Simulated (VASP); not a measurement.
Output of a VASP run:

### OSZICAR
```
...
DAV:   5    -0.114586422856E+03    0.41680E-05   -0.53471E-05  1724   0.583E-02
   5 F= -.11458642E+03 E0= -.11458538E+03  d E =-.366354E-02
       N       E                     dE             d eps       ncg     rms          rms(c)
DAV:   1    -0.114587431669E+03   -0.10046E-02   -0.40891E-01  1710   0.317E+00    0.118E-01
DAV:   2    -0.114587800589E+03   -0.36892E-03   -0.57060E-03  2049   0.379E-01    0.613E-02
DAV:   3    -0.114587772528E+03    0.28062E-04   -0.46320E-04  2318   0.108E-01    0.315E-02
DAV:   4    -0.114587777257E+03   -0.47292E-05   -0.16001E-04  1746   0.911E-02    0.199E-02
DAV:   5    -0.114587760770E+03    0.16487E-04   -0.54675E-05  1691   0.615E-02    0.915E-03
DAV:   6    -0.114587761458E+03   -0.68750E-06   -0.62902E-06  1214   0.129E-02
   6 F= -.11458776E+03 E0= -.11458684E+03  d E =-.133860E-02
       N       E                     dE             d eps       ncg     rms          rms(c)
DAV:   1    -0.114587858125E+03   -0.97354E-04   -0.59237E-01  1710   0.382E+00    0.143E-01
DAV:   2    -0.114588384027E+03   -0.52590E-03   -0.82345E-03  2033   0.461E-01    0.744E-02
DAV:   3    -0.114588356237E+03    0.27791E-04   -0.77870E-04  2351   0.149E-01    0.407E-02
DAV:   4    -0.114588344546E+03    0.11691E-04   -0.28976E-04  1849   0.126E-01    0.241E-02
DAV:   5    -0.114588321844E+03    0.22702E-04   -0.84105E-05  1659   0.733E-02    0.110E-02
DAV:   6    -0.114588322780E+03   -0.93628E-06   -0.10324E-05  1280   0.147E-02
   7 F= -.11458832E+03 E0= -.11458755E+03  d E =-.189992E-02
       N       E                     dE             d eps       ncg     rms          rms(c)
DAV:   1    -0.114588546253E+03   -0.22441E-03   -0.64378E-01  1710   0.433E+00    0.129E-01
DAV:   2    -0.114589395953E+03   -0.84970E-03   -0.10459E-02  1786   0.571E-01    0.686E-02
DAV:   3    -0.114589409092E+03   -0.13140E-04   -0.47983E-04  2563   0.865E-02    0.420E-02
DAV:   4    -0.114589439886E+03   -0.30794E-04   -0.18696E-04  1784   0.106E-01    0.221E-02
DAV:   5    -0.114589402816E+03    0.37070E-04   -0.89412E-05  1719   0.826E-02    0.704E-03
DAV:   6    -0.114589403803E+03   -0.98683E-06   -0.14089E-05  1377   0.153E-02
   8 F= -.11458940E+03 E0= -.11458864E+03  d E =-.108102E-02
       N       E                     dE             d eps       ncg     rms          rms(c)
DAV:   1    -0.114587489498E+03    0.19133E-02   -0.19885E+00  1710   0.761E+00    0.228E-01
DAV:   2    -0.114590121396E+03   -0.26319E-02   -0.32270E-02  1785   0.101E+00    0.120E-01
DAV:   3    -0.114590173936E+03   -0.52540E-04   -0.15706E-03  2612   0.160E-01    0.746E-02
DAV:   4    -0.114590266673E+03   -0.92737E-04   -0.63089E-04  2113   0.195E-01    0.407E-02
DAV:   5    -0.114590146430E+03    0.12024E-03   -0.28484E-04  2022   0.144E-01    0.125E-02
DAV:   6    -0.114590150353E+03   -0.39233E-05   -0.50186E-05  1762   0.256E-02
   9 F= -.11459015E+03 E0= -.11458942E+03  d E =-.182757E-02
       N       E                     dE             d eps       ncg     rms          rms(c)
DAV:   1    -0.114590110920E+03    0.35509E-04   -0.21210E-01  1710   0.254E+00    0.735E-02
DAV:   2    -0.114590420965E+03   -0.31004E-03   -0.42144E-03  2116   0.347E-01    0.369E-02
DAV:   3    -0.114590424490E+03   -0.35253E-05   -0.15869E-04  2467   0.490E-02    0.227E-02
DAV:   4    -0.114590424131E+03    0.35857E-06   -0.18444E-05  1384   0.222E-02
  10 F= -.11459042E+03 E0= -.11458961E+03  d E =-.273778E-03
```

File OUTCAR:
```
------------------------ aborting loop because EDIFF is reached ----------------------------------------
  FORCE on cell =-STRESS in cart. coord.  units (eV):
  Direction    XX          YY          ZZ          XY          YZ          ZX
  --------------------------------------------------------------------------------------
  Total       -3.6429143     -3.6429143     -0.2116567      0.0000000      0.0000000      0.0000000
  in kB      -18.0339546    -18.0339546     -1.0477897      0.0000000      0.0000000      0.0000000
  external PRESSURE =     -12.3718997 kB  Pullay stress =       0.0000000 kB
  volume of cell :      323.64
      direct lattice vectors                 reciprocal lattice vectors
     3.331088357  0.000000000  0.000000000     0.300202184  0.000000000  0.000000000
     0.000000000  3.331088357  0.000000000     0.000000000  0.300202184  0.000000000
     0.000000000  0.000000000 29.167302418     0.000000000  0.000000000  0.034284967
 POSITION                                       TOTAL-FORCE (eV/Angst)
 -----------------------------------------------------------------------------------
      3.33109      1.66554      8.78904        -0.000000      0.000000     -0.001373
      1.66554      3.33109     11.07331        -0.000000      0.000000      0.001406
      0.00000      1.66554     13.40991        -0.000000      0.000000     -0.013398
      1.66554      0.00000     15.75739         0.000000      0.000000      0.013398
      3.33109      1.66554     18.09399        -0.000000     -0.000000     -0.001406
      1.66554      0.00000     20.37827        -0.000000     -0.000000      0.001373
      0.00000      1.66554     11.03321        -0.000000      0.000000      0.010467
      1.66554      3.33109      8.71105        -0.000000      0.000000     -0.006216
      0.00000      1.66554     15.77200        -0.000000      0.000000     -0.006910
      1.66554      3.33109     13.39530        -0.000000      0.000000      0.006910
      0.00000      1.66554     20.45625         0.000000      0.000000      0.006216
      1.66554      0.00000     18.13410        -0.000000     -0.000000     -0.010467
 -----------------------------------------------------------------------------------
    total drift:                                0.000000     -0.000000      0.000000
  FREE ENERGIE OF THE ION-ELECTRON SYSTEM (eV)
  ---------------------------------------------------
  free  energy   TOTEN  =      -114.5904241313 eV

  energy  without entropy=     -114.5879928944  energy(sigma->0) =     -114.58961372

 reached required accuracy - stopping structural energy minimisation
```
(Selected blocks of OUTCAR.)

**POSCAR**
```
ZrC(100) slab
1
    3.3310883571     0.0000000000     0.0000000000
    0.0000000000     3.3310883571    -0.0000000000
   -0.0000000000    -0.0000000000    29.1673024184
Zr C
6 6
Direct
  0.0000000000   0.5000000000   0.2981100000
  0.5000000000   0.0000000000   0.3788660000
  0.0000000000   0.5000000000   0.4596220000
  0.5000000000   0.0000000000   0.5403780000
  0.0000000000   0.5000000000   0.6211340000
  0.5000000000   0.0000000000   0.7018900000
  0.0000000000   0.5000000000   0.3788660000
  0.5000000000   0.0000000000   0.2981100000
  0.0000000000   0.5000000000   0.5403780000
  0.5000000000   0.0000000000   0.4596220000
  0.0000000000   0.5000000000   0.7018900000
  0.5000000000   0.0000000000   0.6211340000
```

Task: Write an INCAR and KPOINTS that could have produced this output.

Result: This is not unique; one that fits is the input of the run itself, PBE GGA, plane waves, VASP's PBE PAW potentials (set 64).

### KPOINTS
```
K-points
0
gamma
  8 8 1
```

**INCAR**
```
LREAL = .FALSE.   # projection in real space or not
DIPOL = 0.5 0.5 0.5
ISMEAR = 1
ISIF = 2   # forces and stress, cell fixed
EDIFF = 1E-5
PREC = Normal
EDIFFG = -0.03
LASPH = .TRUE.
LDIPOL = .TRUE.
NSW = 50
LWAVE = .TRUE.
NELM = 100   # most electronic steps
NELMIN = 4
IDIPOL = 3
SIGMA = 0.1
GGA = PE
ENCUT = 450   # plane-wave cut-off (eV)
IBRION = 2
ALGO = Normal   # blocked Davidson
SYSTEM = ZrC(100) slab
LMAXMIX = 4
LCHARG = .FALSE.
```

POTCAR, in this order: Zr_sv C (PBE.64 set). Program: vasp_std.

At this cut-off the stress carries a Pulay error, which pulls relaxed volumes low.

The cell is a thin slab with vacuum, built from ZrC (rock salt): (100) face.
